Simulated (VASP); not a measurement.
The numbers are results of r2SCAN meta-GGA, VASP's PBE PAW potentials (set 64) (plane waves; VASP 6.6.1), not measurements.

VASP input:

INCAR:
```
! general
SYSTEM  = Sn3Te2Se
PREC    = Accurate
ENCUT   = 400
LREAL   = .FALSE.
LASPH   = .TRUE.

! electronic loop
EDIFF   = 1E-6
NELM    = 100
ALGO    = Normal
LMAXMIX = 4
LMIXTAU = .TRUE.

! smearing
ISMEAR  = 0
SIGMA   = 0.05

! functional
METAGGA = R2SCAN

! ions
IBRION  = 2
NSW     = 60
ISIF    = 3
EDIFFG  = -0.02

! output
LWAVE   = .FALSE.
LCHARG  = .FALSE.
```

POSCAR:
```
Sn3Te2Se
1
    4.3669058779    -0.0000000000     0.0000000000
   -2.1834529390     3.7818518126     0.0000000000
    0.0000000000     0.0000000000    10.6545562800
Sn Te Se
3 2 1
Direct
  0.0000000000   0.0000000000   0.5000000000
  0.3333330000   0.6666670000   0.1517443468
  0.6666670000   0.3333330000   0.8482556532
  0.3333330000   0.6666670000   0.6742143904
  0.6666670000   0.3333330000   0.3257856096
  0.0000000000   0.0000000000   0.0000000000
```

File KPOINTS:
```
Automatic mesh
0
Gamma
5 5 2
0 0 0
```

POTCAR, in this order: Sn_d Te Se (PBE.64 set). Program: vasp_std.

Output

OUTCAR:
```
 ion  position               nearest neighbor table
   1  0.000  0.000  0.500-   4 3.13   5 3.13   5 3.13   4 3.13   5 3.13   4 3.13
   2  0.333  0.667  0.152-   6 3.00   6 3.00   6 3.00   5 3.13   5 3.13   5 3.13
   3  0.667  0.333  0.848-   6 3.00   6 3.00   6 3.00   4 3.13   4 3.13   4 3.13
   4  0.333  0.667  0.674-   3 3.13   3 3.13   3 3.13   1 3.13   1 3.13   1 3.13
   5  0.667  0.333  0.326-   2 3.13   2 3.13   2 3.13   1 3.13   1 3.13   1 3.13
   6  0.000  0.000  0.000-   2 3.00   3 3.00   3 3.00   2 3.00   3 3.00   2 3.00
  LATTYP: Found a hexagonal cell.
 ALAT       =     4.3669058779
 C/A-ratio  =     2.4398410632
 Subroutine PRICEL returns:
 Original cell was already a primitive cell.
 Subroutine GETGRP returns: Found 12 space group operations
The static configuration has the point symmetry D_3d.
The dynamic configuration has the point symmetry D_3d.
 Subroutine INISYM returns: Found 12 space group operations
 Subroutine IBZKPT returns following result:
 Found     10 irreducible k-points:

 Following reciprocal coordinates:
            Coordinates               Weight
  0.000000  0.000000  0.000000      1.000000
  0.200000  0.000000  0.000000      6.000000
  0.400000  0.000000  0.000000      6.000000
  0.200000  0.200000  0.000000      6.000000
  0.400000  0.200000  0.000000      6.000000
  0.000000  0.000000  0.500000      1.000000
  0.200000  0.000000  0.500000      6.000000
  0.400000  0.000000  0.500000      6.000000
  0.200000  0.200000  0.500000      6.000000
  0.400000  0.200000  0.500000      6.000000
   k-points           NKPTS =     10   k-points in BZ     NKDIM =     10   number of bands    NBANDS=     36
   number of dos      NEDOS =    301   number of ions     NIONS =      6
   total plane-waves  NPLWV =  54880
   dimension x,y,z NGX =    28 NGY =   28 NGZ =   70
   dimension x,y,z NGXF=    56 NGYF=   56 NGZF=  140
   ions per type =               3   2   1
   PREC   = accura    normal or accurate (medium, high low for compatibility)
   ISTART =      0    job   : 0-new  1-cont  2-samecut
   ICHARG =      2    charge: 1-file 2-atom 10-const
...
```

OSZICAR:
```
       N       E                     dE             d eps       ncg     rms          rms(c)
DAV:   1     0.402159102704E+03    0.40216E+03   -0.25144E+04   732   0.179E+03
DAV:   2    -0.731825568724E+02   -0.47534E+03   -0.46594E+03   736   0.476E+02
DAV:   3    -0.146678192247E+03   -0.73496E+02   -0.71931E+02   876   0.173E+02
DAV:   4    -0.150643298297E+03   -0.39651E+01   -0.39284E+01   856   0.415E+01
DAV:   5    -0.150771888291E+03   -0.12859E+00   -0.12847E+00   992   0.778E+00    0.805E+00
DAV:   6    -0.147109351802E+03    0.36625E+01   -0.21359E+00  1004   0.162E+01    0.570E+00
DAV:   7    -0.139803585263E+03    0.73058E+01   -0.21709E+00   744   0.778E+00    0.136E+00
DAV:   8    -0.140959187764E+03   -0.11556E+01   -0.23643E+00   728   0.808E+00    0.169E+00
DAV:   9    -0.140982960024E+03   -0.23772E-01   -0.13453E-01   832   0.241E+00    0.831E-01
DAV:  10    -0.140982632715E+03    0.32731E-03   -0.12387E-02   812   0.624E-01    0.626E-01
DAV:  11    -0.141140100385E+03   -0.15747E+00   -0.13891E-01   744   0.218E+00    0.213E-01
DAV:  12    -0.141128281521E+03    0.11819E-01   -0.33299E-02   868   0.883E-01    0.225E-01
DAV:  13    -0.141135018439E+03   -0.67369E-02   -0.33789E-03   760   0.292E-01    0.122E-01
DAV:  14    -0.141142842059E+03   -0.78236E-02   -0.11935E-02   776   0.673E-01    0.909E-02
DAV:  15    -0.141143179329E+03   -0.33727E-03   -0.93311E-04   792   0.190E-01    0.858E-02
DAV:  16    -0.141143164836E+03    0.14493E-04   -0.18262E-04   816   0.105E-01    0.516E-02
DAV:  17    -0.141143233621E+03   -0.68784E-04   -0.25883E-05   700   0.214E-02    0.445E-02
DAV:  18    -0.141143173640E+03    0.59981E-04   -0.45609E-06   688   0.118E-02    0.415E-02
DAV:  19    -0.141143618487E+03   -0.44485E-03   -0.25787E-04   780   0.856E-02    0.130E-02
DAV:  20    -0.141143643759E+03   -0.25272E-04   -0.22510E-05   720   0.273E-02    0.119E-02
DAV:  21    -0.141143654368E+03   -0.10609E-04   -0.54919E-06   692   0.136E-02    0.116E-02
DAV:  22    -0.141143654613E+03   -0.24494E-06   -0.19541E-06   572   0.995E-03
   1 F= -.14114365E+03 E0= -.14114352E+03  d E =-.141144E+03
       N       E                     dE             d eps       ncg     rms          rms(c)
DAV:   1    -0.142540649673E+03   -0.13970E+01   -0.35702E+01   944   0.707E+01    0.705E+00
DAV:   2    -0.141403606446E+03    0.11370E+01   -0.18694E+00   852   0.157E+01    0.303E+00
DAV:   3    -0.141162490681E+03    0.24112E+00   -0.10159E+00   936   0.101E+01    0.806E-01
DAV:   4    -0.141138513543E+03    0.23977E-01   -0.17600E-01   728   0.251E+00    0.377E-01
DAV:   5    -0.141176459107E+03   -0.37946E-01   -0.77448E-02   724   0.168E+00    0.218E-01
DAV:   6    -0.141183255838E+03   -0.67967E-02   -0.87517E-03   744   0.546E-01    0.119E-01
DAV:   7    -0.141183083845E+03    0.17199E-03   -0.83408E-04   932   0.171E-01    0.695E-02
DAV:   8    -0.141183096262E+03   -0.12417E-04   -0.38884E-04   776   0.165E-01    0.202E-02
DAV:   9    -0.141183069294E+03    0.26969E-04   -0.25908E-04   748   0.140E-01    0.969E-03
DAV:  10    -0.141183345931E+03   -0.27664E-03   -0.11772E-04   756   0.938E-02    0.402E-03
DAV:  11    -0.141183318671E+03    0.27261E-04   -0.20851E-05   760   0.429E-02    0.160E-03
DAV:  12    -0.141183358353E+03   -0.39682E-04   -0.26670E-06   612   0.157E-02    0.166E-03
DAV:  13    -0.141183353023E+03    0.53297E-05   -0.49551E-07   432   0.630E-03    0.917E-04
DAV:  14    -0.141183362962E+03   -0.99391E-05   -0.43268E-07   424   0.760E-03    0.388E-04
DAV:  15    -0.141183361005E+03    0.19572E-05   -0.46292E-08   420   0.256E-03    0.355E-04
DAV:  16    -0.141183361073E+03   -0.68122E-07   -0.10189E-08   412   0.119E-03
   2 F= -.14118336E+03 E0= -.14118295E+03  d E =-.397065E-01
       N       E                     dE             d eps       ncg     rms          rms(c)
DAV:   1    -0.141285395819E+03   -0.10203E+00   -0.23541E+00   928   0.166E+01    0.192E+00
DAV:   2    -0.141200651951E+03    0.84744E-01   -0.14300E-01   868   0.428E+00    0.806E-01
DAV:   3    -0.141187857035E+03    0.12795E-01   -0.67380E-02   936   0.257E+00    0.235E-01
DAV:   4    -0.141184417196E+03    0.34398E-02   -0.12689E-02   728   0.667E-01    0.934E-02
DAV:   5    -0.141188438048E+03   -0.40209E-02   -0.55005E-03   728   0.421E-01    0.679E-02
DAV:   6    -0.141188595198E+03   -0.15715E-03   -0.29681E-04   796   0.964E-02    0.424E-02
DAV:   7    -0.141188606946E+03   -0.11748E-04   -0.51863E-05   896   0.435E-02    0.164E-02
DAV:   8    -0.141188585596E+03    0.21350E-04   -0.68917E-05   748   0.635E-02    0.671E-03
DAV:   9    -0.141188629845E+03   -0.44249E-04   -0.19455E-05   756   0.348E-02    0.356E-03
DAV:  10    -0.141188620068E+03    0.97764E-05   -0.31153E-06   612   0.146E-02    0.177E-03
DAV:  11    -0.141188630272E+03   -0.10204E-04   -0.18517E-06   548   0.126E-02    0.996E-04
DAV:  12    -0.141188628011E+03    0.22615E-05   -0.20004E-07   404   0.421E-03    0.700E-04
DAV:  13    -0.141188629714E+03   -0.17027E-05   -0.54216E-08   408   0.233E-03    0.446E-04
DAV:  14    -0.141188627590E+03    0.21237E-05   -0.53163E-08   408   0.254E-03    0.187E-04
DAV:  15    -0.141188628311E+03   -0.72114E-06   -0.65526E-09   408   0.849E-04
   3 F= -.14118863E+03 E0= -.14118807E+03  d E =-.449737E-01
       N       E                     dE             d eps       ncg     rms          rms(c)
DAV:   1    -0.141188922666E+03   -0.29508E-03   -0.72734E-03   940   0.944E-01    0.106E-01
DAV:   2    -0.141188671149E+03    0.25152E-03   -0.42726E-04   860   0.236E-01    0.446E-02
DAV:   3    -0.141188623442E+03    0.47708E-04   -0.20527E-04   932   0.144E-01    0.129E-02
DAV:   4    -0.141188614318E+03    0.91236E-05   -0.38595E-05   736   0.375E-02    0.542E-03
DAV:   5    -0.141188622359E+03   -0.80415E-05   -0.16501E-05   708   0.241E-02    0.367E-03
DAV:   6    -0.141188623152E+03   -0.79234E-06   -0.87814E-07   408   0.584E-03
   4 F= -.14118862E+03 E0= -.14118807E+03  d E =-.449685E-01
```

OUTCAR:
```
------------------------ aborting loop because EDIFF is reached ----------------------------------------
  FORCE on cell =-STRESS in cart. coord.  units (eV):
  Direction    XX          YY          ZZ          XY          YZ          ZX
  --------------------------------------------------------------------------------------
  Total       -0.0884672     -0.0884672      0.0728611      0.0000000      0.0000000     -0.0000000
  in kB       -0.7731513     -0.7731515      0.6367635      0.0000000      0.0000000     -0.0000000
  external PRESSURE =      -0.3031798 kB  Pullay stress =       0.0000000 kB
  volume of cell :      183.33
      direct lattice vectors                 reciprocal lattice vectors
     4.424648907 -0.000000000  0.000000000     0.226006633  0.130484977  0.000000000
    -2.212324453  3.831858758 -0.000000000     0.000000000  0.260969953  0.000000000
     0.000000000 -0.000000000 10.812846384    -0.000000000  0.000000000  0.092482586
 POSITION                                       TOTAL-FORCE (eV/Angst)
 -----------------------------------------------------------------------------------
      4.42465     -0.00000      5.40642        -0.000000     -0.000000      0.000000
     -0.00000      2.55457      1.64132        -0.000000     -0.000000      0.015194
      2.21233      1.27728      9.17152         0.000000      0.000000     -0.015194
     -0.00000      2.55457      7.29033         0.000000     -0.000000     -0.009056
      2.21233      1.27728      3.52252        -0.000000      0.000000      0.009056
      4.42465     -0.00000      0.00000        -0.000000      0.000000      0.000000
 -----------------------------------------------------------------------------------
    total drift:                                0.000000      0.000000      0.000000
  FREE ENERGIE OF THE ION-ELECTRON SYSTEM (eV)
  ---------------------------------------------------
  free  energy   TOTEN  =      -141.1886231517 eV

  energy  without entropy=     -141.1875158144  energy(sigma->0) =     -141.18806948

 reached required accuracy - stopping structural energy minimisation
```
(Selected blocks of OUTCAR.)

**CONTCAR**
```
Sn3Te2Se
   1.00000000000000
     4.4246489066789874   -0.0000000000007634    0.0000000000000000
    -2.2123244533908157    3.8318587577425127   -0.0000000000000000
     0.0000000000000000   -0.0000000000000000   10.8128463841420253
  Sn              Te              Se
     3     2     1
Direct
     1.0000000000000000    0.0000000000000000    0.5000000000000000
     0.3333330000000032    0.6666669999999968    0.1517937527704592
     0.6666669999999968    0.3333330000000032    0.8482062472295407
     0.3333330000000032    0.6666669999999968    0.6742282480615347
     0.6666669999999968    0.3333330000000032    0.3257717519384654
     1.0000000000000000    0.0000000000000000    0.0000000000000000
```

Energy and stress use the plane-wave basis of the starting cell.

The structure comes from a computed database's Sn3Te2Se entry (P-3m1); how it stands against other phases isn't given here. This run relaxes it. Symmetry was kept, so distortions that lower it aren't found. The start is the result of an earlier pass.
